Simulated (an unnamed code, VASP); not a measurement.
**Cross-check of TiSnGe2As4SeS (1T-SnSSe under TiGe2As4, AA') between VASP and the unnamed code**

Wanted: the spread between two codes on one cell, functional and k mesh. The structure shown is the end of the unnamed-code relaxation below.

Calculated with the unnamed code; plane waves, with VASP 6.6.1 beside it; PBE with D3(BJ).

## (1) The structure

The cell holds 10 atoms: 1 Se, 1 Sn, 1 S, 4 As, 2 Ge and 1 Ti. Its edges and angles: a = 3.736 Å, b = 3.736 Å, c = 59.763 Å, α = 90.0°, β = 90.0°, γ = 120.0°. Vacuum lies along c.

## (2) the unnamed code: relaxation, PBE with D3(BJ)

The unnamed code runs on its default PAW (the set named soft_2) files.

This run makes the geometry at which the two programs are then compared.

File input.yaml:

```yaml
crystal:
  lattice:
    - [3.7575, 0.0, 0.0]
    - [-1.87875, 3.2540904547, 0.0]
    - [0.0, 0.0, 59.7630829036]
  atoms:
    - { symbol: Se, position: [0.6666666667, 0.3333333333, 0.3798331494] }
    - { symbol: Sn, position: [0.0, 0.0, 0.3991334227] }
    - { symbol: S, position: [0.3333333333, 0.6666666667, 0.4140996384] }
    - { symbol: As, position: [0.3333333333, 0.6666666667, 0.464297852] }
    - { symbol: Ge, position: [0.0, 0.0, 0.4787381822] }
    - { symbol: As, position: [0.0, 0.0, 0.517558134] }
    - { symbol: Ti, position: [0.3333333333, 0.6666666667, 0.5422323513] }
    - { symbol: As, position: [0.0, 0.0, 0.5669065686] }
    - { symbol: Ge, position: [0.0, 0.0, 0.6057265204] }
    - { symbol: As, position: [0.3333333333, 0.6666666667, 0.6201668506] }
  periodic: [true, true, false]
kpoints:
  mp_grid: { grid: [12, 12, 1] }
hamiltonian:
  xc: pbe
  dispersion: d3bj
scf:
  occupations: { method: fermi_dirac, width: 0.05 }
  convergence: { dr2_threshold: 1.0e-09 }
relax:
  f_tol: 0.004
  max_steps: 90
  cell: {}
output:
  write_potential: true
  write_density: true
  volumetric_format: npy
```

Command:

```console
dft run input.yaml --threads 4 --pin off --max-ram 12288MiB --backend cpu --events-out ev --progress --plain --runs-dir out
```

Numbers of over 12 decimals in the logs are rounded to 6 here.

The program printed:

```text
Warning: relax.cell: scf.convergence.dr2_threshold = 1e-9 eV is looser than the 1.68475018878e-10 eV advised for a relaxation that steers and ends on the stress (1e-10 eV for each atom of the cell: 10, times the square of relax.cell.stress_2d_tol = 0.05 N/m over 24.4 Å (the atoms' height at the walk's start and 5 Å past either face), 2.052e-2 GPa, over a crystal's default 0.05). What an SCF threshold leaves in a stress goes as its square root, and in the free energy as the threshold itself, and one threshold admits the most on a small cell: [figures from the program's tests cut] Set scf.convergence.dr2_threshold to 1.68475018878e-10 eV or tighter. [rest of the remark cut]
Engine: dft, aarch64-unknown-linux-gnu
Pseudopotentials: kind: paw
Pseudopotential: Se, paw, valence charge 16, recommended cutoff 420 eV (normal), Se.paw
Pseudopotential: Sn, paw, valence charge 14, recommended cutoff 420 eV (normal), Sn.paw
Pseudopotential: S, paw, valence charge 6, recommended cutoff 420 eV (normal), S.paw
Pseudopotential: As, paw, valence charge 15, recommended cutoff 420 eV (normal), As.paw
Pseudopotential: Ge, paw, valence charge 14, recommended cutoff 420 eV (normal), Ge.paw
Pseudopotential: Ti, paw, valence charge 12, recommended cutoff 420 eV (normal), Ti.paw
Functional definition: PBE
  parameter kappa = 0.804
  parameter beta = 0.066725
  exchange = pbe_x(kappa = kappa, mu = beta*pi^2/3)
  correlation = pbe_c(beta = beta)
Crystal: 10 atoms, lattice volume = 730.738 Å³
Basis set: ecut = 420 eV, 14323 PW (Γ), exchange–correlation on 54×54×800 points (8 copies of the dense FFT grid, shifted against one another)
Bands: 82, of which v1, the nominal top of the filled ones, is band 68 counted from 1 (67 counted from 0)
Symmetry: 6 space group operations
Space group: P3m1 (ITA 156), of the structure as read, at distance tolerance 9.0e-5 Å
k-points: 19 of 144 (time reversal used)
Non-local potential: Se, projectors of the file, l = 0: 2, l = 1: 2, l = 2: 3, l = 3: 1
Non-local potential: Sn, projectors of the file, l = 0: 2, l = 1: 2, l = 2: 2, l = 3: 2
Non-local potential: S, projectors of the file, l = 0: 2, l = 1: 2, l = 2: 2
Non-local potential: As, projectors of the file, l = 0: 2, l = 1: 2, l = 2: 3, l = 3: 1
Non-local potential: Ge, projectors of the file, l = 0: 2, l = 1: 2, l = 2: 3, l = 3: 1
Non-local potential: Ti, projectors of the file, l = 0: 3, l = 1: 2, l = 2: 3, l = 3: 1
PAW form: soft (Blöchl's): semilocal exchange-correlation on the pseudo side does not see the compensation charge
PAW one-centre angular grid: Se, 590 points (default); XC on 64 Gauss nodes
PAW one-centre angular grid: Sn, 590 points (default); XC on 64 Gauss nodes
PAW one-centre angular grid: S, 110 points (default); XC on 64 Gauss nodes
PAW one-centre angular grid: As, 590 points (default); XC on 64 Gauss nodes
PAW one-centre angular grid: Ge, 590 points (default); XC on 64 Gauss nodes
PAW one-centre angular grid: Ti, 590 points (default); XC on 64 Gauss nodes
Initial density: superposition of atomic densities (neutral atoms: chi_scale 0, normalization atom), corrected by the library's trained network
Initial wavefunctions: pseudopotential atomic-orbital guess
Functional: x = pbe(κ = 0.804, μ = 0.219515), c = pbe(β = 0.066725)
SCF iter   1: F=—  HF=-42910.988020 eV  |F-HF|=—  |Δ(HF+E_count)|=         —  Δρ=3.94e-3  dr2=5.13e-1  ethr=1.77e-3  ⟨swp⟩=12.3  Hψ=8610  notcnv=0  defer=51
preconditioner: auto → LDOS  [metal: Δε(μ)=0.005 eV  Ē_g=8.871 eV  σ=0.050 eV  W_gap=0.03  n_scr=116 (ndim 8)  ℏωp=9.5 eV  f_vac=0.701  D(μ)=2.24/eV (n_scr^D=14)  β→1.0]
SCF iter   2: F=—  HF=-42910.971173 eV  |F-HF|=—  |Δ(HF+E_count)|=   1.68e-2  Δρ=2.58e-3  dr2=1.37e-1  ethr=3.78e-4  ⟨swp⟩=3.8  Hψ=2943  notcnv=0  defer=88
SCF iter   3: F=—  HF=-42910.955768 eV  |F-HF|=—  |Δ(HF+E_count)|=   1.54e-2  Δρ=9.15e-4  dr2=2.08e-2  ethr=1.01e-4  ⟨swp⟩=3.1  Hψ=2589  notcnv=0  defer=88
SCF iter   4: F=—  HF=-42910.952118 eV  |F-HF|=—  |Δ(HF+E_count)|=   3.65e-3  Δρ=2.47e-4  dr2=3.33e-3  ethr=1.53e-5  ⟨swp⟩=3.0  Hψ=2433  notcnv=0  defer=88
SCF iter   5: F=—  HF=-42910.951677 eV  |F-HF|=—  |Δ(HF+E_count)|=   4.41e-4  Δρ=1.03e-4  dr2=7.70e-5  ethr=2.45e-6  ⟨swp⟩=3.0  Hψ=2318  notcnv=0  defer=88
SCF iter   6: F=—  HF=-42910.951715 eV  |F-HF|=—  |Δ(HF+E_count)|=   3.79e-5  Δρ=3.74e-5  dr2=1.19e-5  ethr=5.66e-8  ⟨swp⟩=3.8  Hψ=2836  notcnv=0  defer=88
[...]
WARN: The output density's exchange-correlation potential varies sharply where the density is thin. Do not read a vacuum level from v_tot or v_xc, or from such a field of the output density. On a cell that repeats whose density bears no net charge and no dipole along the vacuum's axis use v_es (v_loc + v_h of the components); under efield.dipole_correction with no amplitude use v_es + v_field, which holds any externa [...]
SCF converged after 5 iterations
Free energy (F): -42914.991079 eV
Harris-Foulkes:  -42914.991079 eV  (|F-HF|=1.16e-10)
Internal energy: -42914.979515 eV  (E = F + TS)
E sigma→0 (E₀):  -42914.985297 eV
Entropy (-TS):   -0.011564 eV (-1.156 meV/atom)
Fermi energy:    -5.093605 eV
--- Per-component energies (eV) ---
  E_band       = -3841.026030
  E_kinetic    = 1319.695400
  E_local      = -1192531.536681  (includes V_loc(G=0)·N_el)
  E_nonlocal   = -2435.127645
  E_hartree    = 595335.288304
  E_xc         = -1147.759451
  E_vxc        = -848.042849  (∫ρ·V_xc dr)
  E_paw        = -19080.646641  (= ΣΔE_a)
  E_vpaw       = -16.598240  (= ΣTr[D̂ρ^β])
  E_aug_tail   = 0.000140  (compensation charges beyond the density's cutoff)
  E_ewald      = 575628.321753
  E_disp       = -3.214695  (pairwise vdW)
  E_smearing   = -0.011564  (= −TS)
  E_closure    = 0.000000  (closes the sum)
  Σ components = -42914.991079   (vs F -42914.991079, Δ=0.00e0)
--- Forces (eV/Å), atoms counted from 1 ---
  atom   1  Se     0.00000000     0.00000000    -0.00046495
  atom   2  Sn     0.00000000     0.00000000    -0.00018626
  atom   3  S     -0.00000000    -0.00000000    -0.00019688
  atom   4  As    -0.00000000    -0.00000000     0.00021700
  atom   5  Ge    -0.00000000    -0.00000000     0.00030493
  atom   6  As    -0.00000000    -0.00000000     0.00005475
  atom   7  Ti    -0.00000000    -0.00000000    -0.00032291
  atom   8  As     0.00000000    -0.00000000     0.00040372
  atom   9  Ge    -0.00000000    -0.00000000     0.00009929
  atom  10  As     0.00000000    -0.00000000     0.00009035
  max |Σ_I F_I| component: 9.46e-7 eV/Å
--- 2D stress c σ (N/m, compression-positive) ---
       -0.027704      -0.000000      -0.000000
       -0.000000      -0.027704       0.000000
       -0.000000       0.000000      -0.000000
  P = ½ c Tr σ = -0.0277 N/m
--- Band table (eV; the first three rows and the last of 19) ---
  k-point 0: bands = [... 64 lower, -5.3817, -5.3817, -5.0264, -5.0264, -4.4216, -4.0510, -3.2970, -3.1727, ... 10 higher]
  k-point 1: bands = [... 64 lower, -5.6138, -5.5497, -5.1896, -5.1349, -4.2644, -3.8173, -2.7855, -2.7080, ... 10 higher]
  k-point 2: bands = [... 64 lower, -5.8667, -5.7810, -5.5142, -5.3906, -4.3477, -3.6117, -2.9561, -2.8934, ... 10 higher]
  k-point 18: bands = [... 64 lower, -7.0738, -6.8894, -6.3677, -5.7252, -4.2155, -4.0437, -3.7878, -3.7040, ... 10 higher]
  the weakly bound empty levels are not read free of the cell's end (no_gap_told)
--- Relaxed structure (12 steps of the walk, 12 accepted, 1 SCFs on fresh bases) ---
  F+E_penalty+E_count = -42914.99107897 eV   max|allowed force component| = 4.649e-4 eV/Å   (the final SCF, on the basis selected at the relaxed cell)
  cell:  # Å, volume = 722.4376 Å³
    - [3.736099, 0, 0]
    - [-1.868049, 3.235557, 0]
    - [0, 0, 59.7630829036]
  atoms:
    - { symbol: Se, position: [0.666667, 0.333333, 0.353113] }
    - { symbol: Sn, position: [-7.401486830726674e-18, -3.145631903018446e-17, 0.380270] }
    - { symbol: S, position: [0.333333, 0.666667, 0.404866] }
    - { symbol: As, position: [0.333333, 0.666667, 0.465970] }
    - { symbol: Ge, position: [-7.401486830726676e-18, -3.145631903018446e-17, 0.485285] }
    - { symbol: As, position: [-7.401486830726673e-18, -3.1456319030184456e-17, 0.525984] }
    - { symbol: Ti, position: [0.333333, 0.666667, 0.550049] }
    - { symbol: As, position: [-7.401486830726676e-18, -3.145631903018446e-17, 0.574172] }
    - { symbol: Ge, position: [-7.401486830726676e-18, -3.145631903018446e-17, 0.614816] }
    - { symbol: As, position: [0.333333, 0.666667, 0.634168] }
```

Wall time 9.1 min (4 threads of Arm Neoverse V1, shared host); peak memory 2.1 GiB.

## (3) VASP: single point, PBE with D3(BJ)

The same cell, functional, mesh and smearing now go to VASP, with its own data sets.

Lines of VASP's logs that name or quote its potential files are left out.

File INCAR:

```
SYSTEM = TiSnGe2As4SeS
PREC = Accurate
ENCUT = 410
EDIFF = 1E-06
NELM = 120
ISMEAR = -1
SIGMA = 0.05
LREAL = .FALSE.
ALGO = Normal
GGA = PE
IVDW = 12
NBANDS = 53
LASPH = .TRUE.
LORBIT = 11
LWAVE = .FALSE.
LCHARG = .FALSE.
ISIF = 2
LDIPOL = .TRUE.
IDIPOL = 3
DIPOL = 0.5 0.5 0.5
LVHAR = .TRUE.
GGA_COMPAT = .FALSE.
NELMDL = -8
KPAR = 2
```

File POSCAR:

```
TiSnGe2As4SeS
1.0
    3.7360989130      0.0000000000      0.0000000000
   -1.8680494565      3.2355565697      0.0000000000
    0.0000000000      0.0000000000     59.7630829036
Se Sn S As Ge Ti
1 1 1 4 2 1
Direct
    0.6666666667      0.3333333333      0.3531126612
    0.0000000000      1.0000000000      0.3802698062
    0.3333333334      0.6666666666      0.4048659124
    0.3333333334      0.6666666666      0.4659700263
    0.0000000000      1.0000000000      0.5259842720
    0.0000000000      1.0000000000      0.5741715303
    0.3333333334      0.6666666666      0.6341683071
    0.0000000000      1.0000000000      0.4852851348
    0.0000000000      1.0000000000      0.6148156021
    0.3333333334      0.6666666666      0.5500494172
```

File KPOINTS:

```
Automatic mesh
0
Gamma
12 12 1
0 0 0
```

The projector-augmented-wave data sets are Se, Sn_d, S, As, Ge_d and Ti_sv (PBE family, release 64).

Command:

```console
mpirun -np 2 vasp_std
```

The program printed:

```text
[banner, memory and clock lines left out]
running    2 mpi-ranks, on    1 nodes
 distrk:  each k-point on    1 cores,    2 groups
 distr:  one band on    1 cores,    1 groups

 POSCAR found type information on POSCAR SeSnS AsGeTi
 POSCAR found :  6 types and      10 ions
 LDA part: xc-table for (Slater+PW92), standard interpolation
|                                                                             |
|           W    W    AA    RRRRR   N    N  II  N    N   GGGG   !!!           |
|           W    W   A  A   R    R  NN   N  II  NN   N  G    G  !!!           |
|           W    W  A    A  R    R  N N  N  II  N N  N  G       !!!           |
|           W WW W  AAAAAA  RRRRR   N  N N  II  N  N N  G  GGG   !            |
|           WW  WW  A    A  R   R   N   NN  II  N   NN  G    G                |
|           W    W  A    A  R    R  N    N  II  N    N   GGGG   !!!           |
|                                                                             |
|     One of the lattice vectors is very long (>50 A), but AMIN is rather     |
|     large. This can spoil convergence since charge sloshing might occur     |
|     along the long lattice vector. If problems with convergence are         |
|     observed, try to decrease AMIN to a smaller value (e.g. 0.01).          |
|     Note: This warning only applies if the self-consistency cycle is        |
|     used.                                                                   |
|                                                                             |

 POSCAR, INCAR and KPOINTS ok, starting setup
 FFT: planning ... GRIDC
 FFT: planning ... GRID_SOFT
 FFT: planning ... GRID
 WAVECAR not read
 entering main loop
       N       E                     dE             d eps       ncg     rms          rms(c)
DAV:   1     0.730593681000E+03    0.73059E+03   -0.34492E+04  2414   0.140E+03
DAV:   2     0.625669641409E+02   -0.66803E+03   -0.65242E+03  2383   0.342E+02
DAV:   3    -0.436644045134E+02   -0.10623E+03   -0.10440E+03  2926   0.154E+02
DAV:   4    -0.519099209256E+02   -0.82455E+01   -0.81832E+01  3018   0.446E+01
DAV:   5    -0.524207659742E+02   -0.51085E+00   -0.51028E+00  3004   0.727E+00
DAV:   6    -0.524389449187E+02   -0.18179E-01   -0.18178E-01  2932   0.126E+00
DAV:   7    -0.524401377110E+02   -0.11928E-02   -0.11928E-02  3100   0.255E-01
DAV:   8    -0.524401596068E+02   -0.21896E-04   -0.21896E-04  2956   0.436E-02    0.139E+01
DAV:   9    -0.510192821028E+02    0.14209E+01   -0.22800E+01  2583   0.211E+01    0.151E+01
DAV:  10    -0.523189758221E+02   -0.12997E+01   -0.72882E+01  2788   0.273E+01    0.998E+00
DAV:  11    -0.832932222388E+02   -0.30974E+02   -0.22165E+02  2919   0.230E+01    0.217E+01
DAV:  12    -0.483778591038E+02    0.34915E+02   -0.34858E+02  2983   0.256E+01    0.587E+00
DAV:  13    -0.494266659132E+02   -0.10488E+01   -0.31568E+01  2468   0.143E+01    0.383E+00
DAV:  14    -0.493060384900E+02    0.12063E+00   -0.30700E+00  2687   0.630E+00    0.191E+00
[...]
DAV:  32    -0.492336905595E+02   -0.15724E-04   -0.38776E-06  1670   0.628E-03    0.358E-03
DAV:  33    -0.492336951141E+02   -0.45546E-05   -0.10302E-06  1580   0.476E-03    0.200E-03
DAV:  34    -0.492337019658E+02   -0.68518E-05   -0.89640E-07  1466   0.402E-03    0.106E-03
DAV:  35    -0.492337080588E+02   -0.60929E-05   -0.79026E-07  1482   0.283E-03    0.939E-04
DAV:  36    -0.492337102935E+02   -0.22347E-05   -0.25409E-07  1380   0.198E-03    0.108E-03
DAV:  37    -0.492337116491E+02   -0.13556E-05   -0.61773E-08  1330   0.123E-03    0.958E-04
DAV:  38    -0.492337136264E+02   -0.19774E-05   -0.71626E-08  1367   0.891E-04    0.793E-04
DAV:  39    -0.492337141019E+02   -0.47546E-06   -0.32729E-08  1259   0.786E-04
   1 F= -.52448317E+02 E0= -.52442483E+02  d E =-.116668E-01
```

[end of part 1 of 2]

[Lines on the potential files, build, host, timing and source positions are cut from VASP's logs without a mark.]

[Logs are printed without paths, hosts, clocks, repeated set-up lines and the standing remarks that a program may print on its own settings, such as how far it seeks lower states.]

[Hosts, paths, dates, database ids (printed as entryN), source tags and the programs' standing remarks are cut or masked in the printed files.]

[VASP runs that did not converge can be left out without a line of their own.]
